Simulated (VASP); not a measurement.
These are PBE GGA, VASP's PBE PAW potentials (set 64) (plane waves; VASP) values and carry that method's errors.

VASP input:

INCAR:
```
SYSTEM = SnGe62
PREC = Normal
ENCUT = 400
EDIFF = 1E-6
NELM = 100
ALGO = Fast
LREAL = Auto
LASPH = .TRUE.
ISMEAR = 0
SIGMA = 0.05
GGA = PE
LMAXMIX = 4
LWAVE = .FALSE.
LCHARG = .FALSE.
NELMIN = 4
ISYM = 0
ISPIN = 2
NUPDOWN = 2
MAGMOM = 63*0.0317
LORBIT = 11
LHYPERFINE = .TRUE.
```

KPOINTS:
```
Automatic mesh
0
Gamma
1 1 1
0 0 0
```

File POSCAR:
```
SnGe62
1
   11.5673955216     0.0000000000     0.0000000000
    0.0000000000    11.5673955216     0.0000000000
    0.0000000000     0.0000000000    11.5673955216
Ge Sn
62 1
Direct
  0.4994372813   0.0014139580   0.0014572464
  0.6227126461   0.1307602810   0.1307362341
  0.7482263588   0.2518538736   0.0027399984
  0.8692626193   0.3774140217   0.1307424020
  0.7481875148   0.0027466421   0.2519328330
  0.8691938265   0.1308777867   0.3775076895
  0.0001390773   0.0000866239   0.9998889308
  0.1225998320   0.1263812976   0.1263518815
  0.2500019524   0.2478399171   0.0008682664
  0.3757818479   0.3754988210   0.1255158819
  0.5006228617   0.4996331590   0.0000739511
  0.6248022456   0.6244714853   0.1255516128
  0.7524740100   0.7501373723   0.0007949635
  0.8738442990   0.8776021883   0.1262622572
  0.2498840569   0.0006835253   0.2477643059
  0.3757846469   0.1255953220   0.3751027772
  0.5030572974   0.2612608746   0.2608864618
  0.7389293592   0.4970924479   0.2609143978
  0.8745708929   0.6243106192   0.3751060590
  0.5005621892   0.0002677476   0.4995086560
  0.6247567091   0.1256189271   0.6244518712
  0.7390221639   0.2612789303   0.4973206544
  0.8746428758   0.3754098567   0.6245124106
  0.7523398003   0.0007680558   0.7500795515
  0.8737283853   0.1263570385   0.8774177699
  0.9985908646   0.5007402772   0.0015108984
  0.1243279338   0.6262030927   0.1238344954
  0.2507449506   0.7492911822   0.9978339849
  0.3738689591   0.8757143320   0.1238103205
  0.9972696507   0.2518883071   0.2519471837
  0.1251692127   0.3751598334   0.3751967301
  0.2483384391   0.4997868654   0.2474631330
  0.3754050874   0.6246880471   0.3678556167
  0.5003367965   0.7517478685   0.2474656425
  0.6249132421   0.8749533186   0.3752300129
  0.9986279158   0.0014604133   0.5007893320
  0.1243004031   0.1237538317   0.6263697462
  0.2483046998   0.2472549924   0.4996975600
  0.3752095672   0.3675676579   0.6247320512
  0.6325006259   0.6248195290   0.6247092310
  0.7528530789   0.7517254502   0.4996923724
  0.8763213309   0.8757563395   0.6262725993
  0.2506613216   0.9978482964   0.7495626525
  0.3737898176   0.1237583044   0.8759638635
  0.5002243186   0.2473988570   0.7518428958
  0.6249094362   0.3751728977   0.8749595615
  0.7526981909   0.4997945410   0.7517987700
  0.8763310172   0.6262395643   0.8758655372
  0.9993697558   0.7502307590   0.2477279309
  0.1249028093   0.8751227090   0.3747500163
  0.9999590463   0.4995329526   0.4994970712
  0.1260341983   0.6235903100   0.6236581916
  0.2524489302   0.7476552911   0.4999927430
  0.3765830619   0.8740143055   0.6236617858
  0.9993835051   0.2477607388   0.7502622556
  0.1249126252   0.3746643857   0.8752472933
  0.2523175570   0.4998935756   0.7477455422
  0.3765837620   0.6236384315   0.8738406119
  0.5003956118   0.7478538257   0.7477869274
  0.6256736282   0.8752041992   0.8752709469
  0.0021803906   0.7494619885   0.7495292810
  0.1250351375   0.8750609912   0.8751705141
  0.5269253708   0.4731349653   0.4733056339
```

POTCAR, in this order: Ge Sn (PBE.64 set). Program: vasp_gam. Read from the step before: WAVECAR.

What VASP printed:

OUTCAR:
```
 ion  position               nearest neighbor table
   1  0.499  0.001  0.001-  44 2.49  29 2.50  60 2.53   2 2.55
   2  0.623  0.131  0.131-   3 2.50   5 2.50  17 2.54   1 2.55
   3  0.748  0.252  0.003-  46 2.50   4 2.50   2 2.50  25 2.51
   4  0.869  0.377  0.131-   3 2.50  30 2.50  18 2.54  26 2.55
   5  0.748  0.003  0.252-  35 2.50   2 2.50   6 2.50  14 2.51
   6  0.869  0.131  0.378-  30 2.50   5 2.50  22 2.54  36 2.55
   7  0.000  0.000  1.000-  62 2.50  14 2.51  25 2.51   8 2.51
   8  0.123  0.126  0.126-   9 2.50  15 2.50   7 2.51  30 2.51
   9  0.250  0.248  0.001-  44 2.49   8 2.50  56 2.52  10 2.53
  10  0.376  0.375  0.126-  32 2.50  11 2.50  17 2.52   9 2.53
  11  0.501  0.500  0.000-  46 2.50  58 2.50  10 2.50  12 2.50
  12  0.625  0.624  0.126-  34 2.50  11 2.50  18 2.52  13 2.53
  13  0.752  0.750  0.001-  48 2.49  14 2.50  60 2.52  12 2.53
  14  0.874  0.878  0.126-  13 2.50  49 2.50   7 2.51   5 2.51
  15  0.250  0.001  0.248-  29 2.49   8 2.50  50 2.52  16 2.53
  16  0.376  0.126  0.375-  38 2.50  20 2.50  17 2.53  15 2.53
  17  0.503  0.261  0.261-  10 2.52  16 2.53   2 2.54
  18  0.739  0.497  0.261-  12 2.52  19 2.52   4 2.54
  19  0.875  0.624  0.375-  41 2.50  51 2.50  18 2.52  49 2.53
  20  0.501  0.000  0.500-  35 2.50  54 2.50  21 2.50  16 2.50
  21  0.625  0.126  0.624-  45 2.50  20 2.50  22 2.52  24 2.52
  22  0.739  0.261  0.497-  23 2.52  21 2.52   6 2.54
  23  0.875  0.375  0.625-  47 2.50  51 2.50  22 2.52  55 2.53
  24  0.752  0.001  0.750-  42 2.49  25 2.50  60 2.52  21 2.52
  25  0.874  0.126  0.877-  55 2.50  24 2.50   7 2.51   3 2.51
  26  0.999  0.501  0.002-  48 2.49  27 2.49  56 2.53   4 2.55
  27  0.124  0.626  0.124-  49 2.49  26 2.49  32 2.50  28 2.51
  28  0.251  0.749  0.998-  62 2.50  58 2.51  27 2.51  29 2.51
  29  0.374  0.876  0.124-  15 2.49   1 2.50  34 2.50  28 2.51
  30  0.997  0.252  0.252-  31 2.50   6 2.50   4 2.50   8 2.51
  31  0.125  0.375  0.375-  51 2.50  30 2.50  32 2.51  38 2.51
  32  0.248  0.500  0.247-  33 2.49  10 2.50  27 2.50  31 2.51
  33  0.375  0.625  0.368-  32 2.49  34 2.49  53 2.53  63 2.76
  34  0.500  0.752  0.247-  33 2.49  12 2.50  29 2.50  35 2.51
  35  0.625  0.875  0.375-  20 2.50   5 2.50  34 2.51  41 2.51
  36  0.999  0.001  0.501-  42 2.49  37 2.49  50 2.53   6 2.55
  37  0.124  0.124  0.626-  55 2.49  36 2.49  38 2.50  43 2.51
  38  0.248  0.247  0.500-  39 2.49  16 2.50  37 2.50  31 2.51
  39  0.375  0.368  0.625-  38 2.49  45 2.49  57 2.53  63 2.76
  40  0.633  0.625  0.625-  41 2.49  47 2.49  59 2.53  63 2.76
  41  0.753  0.752  0.500-  40 2.49  19 2.50  42 2.50  35 2.51
  42  0.876  0.876  0.626-  24 2.49  36 2.49  41 2.50  61 2.51
  43  0.251  0.998  0.750-  62 2.50  44 2.51  37 2.51  54 2.51
  44  0.374  0.124  0.876-   9 2.49   1 2.49  45 2.50  43 2.51
  45  0.500  0.247  0.752-  39 2.49  21 2.50  44 2.50  46 2.51
  46  0.625  0.375  0.875-  11 2.50   3 2.50  47 2.51  45 2.51
  47  0.753  0.500  0.752-  40 2.49  23 2.50  48 2.50  46 2.51
  48  0.876  0.626  0.876-  13 2.49  26 2.49  47 2.50  61 2.51
  49  0.999  0.750  0.248-  27 2.49  14 2.50  50 2.52  19 2.53
  50  0.125  0.875  0.375-  49 2.52  15 2.52  36 2.53  53 2.54
  51  1.000  0.500  0.499-  31 2.50  52 2.50  23 2.50  19 2.50
  52  0.126  0.624  0.624-  57 2.50  53 2.50  51 2.50  61 2.51
  53  0.252  0.748  0.500-  52 2.50  54 2.50  33 2.53  50 2.54
  54  0.377  0.874  0.624-  59 2.50  53 2.50  20 2.50  43 2.51
  55  0.999  0.248  0.750-  37 2.49  25 2.50  56 2.52  23 2.53
  56  0.125  0.375  0.875-  55 2.52   9 2.52  26 2.53  57 2.54
  57  0.252  0.500  0.748-  52 2.50  58 2.50  39 2.53  56 2.54
  58  0.377  0.624  0.874-  59 2.50  57 2.50  11 2.50  28 2.51
  59  0.500  0.748  0.748-  58 2.50  54 2.50  40 2.53  60 2.54
  60  0.626  0.875  0.875-  13 2.52  24 2.52   1 2.53  59 2.54
  61  0.002  0.749  0.750-  62 2.50  48 2.51  42 2.51  52 2.51
  62  0.125  0.875  0.875-  43 2.50  61 2.50  28 2.50   7 2.50
  63  0.527  0.473  0.473-  33 2.76  40 2.76  39 2.76
 Subroutine IBZKPT returns following result:
 Found      1 irreducible k-points:

 Following reciprocal coordinates:
            Coordinates               Weight
  0.000000  0.000000  0.000000      1.000000
   k-points           NKPTS =      1   k-points in BZ     NKDIM =      1   number of bands    NBANDS=    160
   number of dos      NEDOS =    301   number of ions     NIONS =     63
   total plane-waves  NPLWV = 216000
   dimension x,y,z NGX =    60 NGY =   60 NGZ =   60
   dimension x,y,z NGXF=   120 NGYF=  120 NGZF=  120
...
```

File OSZICAR:
```
       N       E                     dE             d eps       ncg     rms          rms(c)
DAV:   1    -0.273324267856E+03   -0.27332E+03   -0.20890E-05   792   0.105E-02    0.395E-03
RMM:   2    -0.273324265419E+03    0.24370E-05   -0.75647E-06   594   0.409E-03    0.152E-03
RMM:   3    -0.273324265309E+03    0.10949E-06   -0.43625E-06   567   0.234E-03    0.770E-04
RMM:   4    -0.273324265357E+03   -0.47978E-07   -0.57466E-07   346   0.110E-03
   1 F= -.27332427E+03 E0= -.27330342E+03  d E =-.416883E-01  mag=     2.0000
```

### OUTCAR
```
------------------------ aborting loop because EDIFF is reached ----------------------------------------
  FORCE on cell =-STRESS in cart. coord.  units (eV):
  Direction    XX          YY          ZZ          XY          YZ          ZX
  --------------------------------------------------------------------------------------
  Total        6.9706083      6.9784406      7.0269772      1.0089621     -0.9938098      0.9873323
  in kB        7.2156342      7.2237417      7.2739845      1.0444284     -1.0287435      1.0220383
  external PRESSURE =       7.2377868 kB  Pullay stress =       0.0000000 kB
  volume of cell :     1547.77
      direct lattice vectors                 reciprocal lattice vectors
    11.567395522  0.000000000  0.000000000     0.086449884  0.000000000  0.000000000
     0.000000000 11.567395522  0.000000000     0.000000000  0.086449884  0.000000000
     0.000000000  0.000000000 11.567395522     0.000000000  0.000000000  0.086449884
 POSITION                                       TOTAL-FORCE (eV/Angst)
 -----------------------------------------------------------------------------------
      5.77719      0.01636      0.01686        -0.013417     -0.007215     -0.000175
      7.20316      1.51256      1.51228         0.011104      0.002443      0.003970
      8.65503      2.91329      0.03169         0.009915     -0.011312     -0.014185
     10.05510      4.36570      1.51235        -0.000202     -0.015720      0.005266
      8.65458      0.03177      2.91421         0.013878     -0.010452     -0.016071
     10.05431      1.51392      4.36678        -0.001088     -0.001077     -0.011442
      0.00161      0.00100     11.56611        -0.004460      0.002031      0.009292
      1.41816      1.46190      1.46156        -0.013070     -0.011548     -0.008137
      2.89187      2.86686      0.01004        -0.019476     -0.012713     -0.002204
      4.34682      4.34354      1.45189        -0.013644      0.000124      0.001566
      5.79090      5.77945      0.00086         0.001785     -0.000765     -0.008779
      7.22733      7.22351      1.45231         0.001303      0.013562     -0.004395
      8.70416      8.67714      0.00920         0.005694      0.019953      0.002412
     10.10810     10.15157      1.46053         0.009895      0.016048     -0.005602
      2.89051      0.00791      2.86599        -0.013220     -0.001914     -0.014561
      4.34685      1.45281      4.33896        -0.011635      0.002118      0.000181
      5.81906      3.02211      3.01778        -0.008907     -0.017023     -0.004450
      8.54749      5.75006      3.01810         0.011070      0.007747     -0.006297
     10.11651      7.22165      4.33900        -0.001569      0.013902      0.001577
      5.79020      0.00310      5.77801         0.002078     -0.013129     -0.002187
      7.22681      1.45308      7.22328         0.000647      0.004413      0.010078
      8.54856      3.02232      5.75270         0.009027     -0.012699      0.008008
     10.11734      4.34251      7.22398         0.002037     -0.004973      0.010789
      8.70261      0.00888      8.67647         0.011024     -0.000899      0.017134
     10.10676      1.46162     10.14944         0.012555     -0.012023      0.012403
     11.55110      5.79226      0.01748         0.009251      0.005165     -0.002118
      1.43815      7.24354      1.43244        -0.009927      0.008739     -0.000842
      2.90047      8.66735     11.54234        -0.010499      0.012120     -0.003939
      4.32469     10.12973      1.43216        -0.006081      0.010544     -0.002250
     11.53581      2.91369      2.91437         0.013214     -0.010802     -0.017116
      1.44788      4.33962      4.34005        -0.010260     -0.003223     -0.001964
      2.87263      5.78123      2.86250        -0.003651      0.000689      0.001064
      4.34246      7.22601      4.25513         0.006750     -0.005717     -0.007662
      5.78759      8.69576      2.86253        -0.003208      0.005483      0.002271
      7.22862     10.12093      4.34043         0.001114      0.005165     -0.000075
     11.55152      0.01689      5.79283         0.001989     -0.002083      0.007601
      1.43783      1.43151      7.24547        -0.007608     -0.003292      0.002051
      2.87224      2.86010      5.78020        -0.007895     -0.002443      0.001899
      4.34020      4.25180      7.22652         0.010602      0.006143     -0.004988
      7.31638      7.22753      7.22626        -0.001795     -0.010473     -0.004606
      8.70855      8.69551      5.78014        -0.001234      0.007712      0.000588
     10.13676     10.13022      7.24434         0.003459      0.009851      0.005458
      2.89950     11.54251      8.67049        -0.004929     -0.007589      0.001984
      4.32377      1.43156     10.13262        -0.003993     -0.001059      0.006203
      5.78629      2.86176      8.69686        -0.000458     -0.003680      0.007567
      7.22857      4.33977     10.12100        -0.000395     -0.001027      0.003887
      8.70676      5.78132      8.69635         0.003788      0.003584      0.008667
     10.13687      7.24396     10.13148         0.001440      0.004781      0.005569
     11.56011      8.67822      2.86557         0.002996      0.013404     -0.013577
      1.44480     10.12289      4.33488         0.002170      0.003298      0.002235
     11.56692      5.77830      5.77788         0.009297     -0.001388     -0.004028
      1.45789      7.21332      7.21410         0.008447      0.012367      0.009191
      2.92018      8.64842      5.78361        -0.000978     -0.000346      0.006441
      4.35609     10.11007      7.21414        -0.011699     -0.001926      0.008851
     11.56026      2.86595      8.67858         0.003136     -0.007810      0.009554
      1.44491      4.33389     10.12433         0.000357      0.004590      0.002096
      2.91866      5.78247      8.64947         0.004700     -0.002513     -0.005428
      4.35609      7.21387     10.10806        -0.009048      0.007507     -0.004847
      5.78827      8.65072      8.64995        -0.001402     -0.005351     -0.008257
      7.23741     10.12383     10.12461        -0.005012      0.003680      0.000887
      0.02522      8.66932      8.67010         0.012668      0.006440      0.005770
      1.44633     10.12218     10.12344        -0.013835      0.009438      0.009988
      6.09515      5.47294      5.47491         0.017203     -0.018853     -0.012319
 -----------------------------------------------------------------------------------
    total drift:                                0.083776     -0.069559     -0.050947
  FREE ENERGIE OF THE ION-ELECTRON SYSTEM (eV)
  ---------------------------------------------------
  free  energy   TOTEN  =      -273.3242653571 eV

  energy  without entropy=     -273.2825770644  energy(sigma->0) =     -273.30342121

 total charge

# of ion       s       p       d       tot
------------------------------------------
    1        1.127   1.195   0.050   2.373
    2        1.137   1.184   0.049   2.370
    3        1.134   1.214   0.051   2.399
    4        1.137   1.184   0.049   2.370
    5        1.134   1.214   0.051   2.399
    6        1.137   1.183   0.049   2.370
    7        1.136   1.204   0.052   2.392
    8        1.136   1.206   0.051   2.394
    9        1.137   1.194   0.052   2.383
   10        1.139   1.202   0.050   2.391
   11        1.134   1.217   0.052   2.404
   12        1.139   1.202   0.050   2.391
   13        1.137   1.195   0.052   2.383
   14        1.136   1.207   0.051   2.394
   15        1.137   1.194   0.052   2.382
   16        1.139   1.201   0.050   2.390
   17        1.200   1.054   0.039   2.293
   18        1.200   1.055   0.039   2.293
   19        1.139   1.201   0.050   2.390
   20        1.135   1.216   0.052   2.403
   21        1.139   1.201   0.050   2.390
...
```
(Selected blocks of OUTCAR.)

The supercell is sampled at Γ alone, which is coarse: total energies, pressure and levels can be off, energies of defects by several tenths of an eV.

The cell is a neutral supercell with a defect, built from Ge (diamond): Sn_Ge-vac_Ge. NUPDOWN holds it in a high-spin state (2 μB), so the printed moment is set, not found, and this needn't be the ground state.
